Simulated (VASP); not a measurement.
Given:

```
MnSb
1.0
    1.98608    -3.43998     0.00000
    1.98608     3.43998     0.00000
    0.00000     0.00000     5.44584
Mn Sb
2 2
Direct
  0.00000   0.00000   0.50000
  0.00000   0.00000   0.00000
  0.33333   0.66667   0.25000
  0.66667   0.33333   0.75000
```
Starting moments (μB, in the order of the record's atoms Mn Mn Sb Sb): 2.8 2.8 -0.1 -0.1.

Calculation: AM05 GGA, VASP's PBE PAW potentials (set 64) (plane waves; VASP 6.6.1). Run with 520 eV cut-off, 10×10×7 Γ-centred mesh, tetrahedra with Blöchl corrections, potentials Mn_pv Sb.

Unless said otherwise, spin-orbit coupling is left out, though it shifts the bands of the heavy elements here.

Q: Estimate the cell moment, energy per atom (σ→0), band gap (on the k-mesh) with the smallest direct gap where there is one.

A: 
```json
{
 "band gap (on the k-mesh)": "none (metal, semimetal or under 0.01 eV)",
 "cell_moment": "5.63 μB",
 "energy per atom (σ→0)": "-6.845 eV/atom"
}
```

Q: Give the moment on each site (PAW-sphere projection).

A: 
```json
[
 {"site": "Mn1", "moment (μB)": "2.83"},
 {"site": "Mn2", "moment (μB)": "2.83"},
 {"site": "Sb3", "moment (μB)": "-0.10"},
 {"site": "Sb4", "moment (μB)": "-0.10"}
]
```

Only differences to runs with the same potentials and settings are physical.

The compound is MnSb in the NiAs type structure. It was relaxed first, which changed the volume by -13 %.
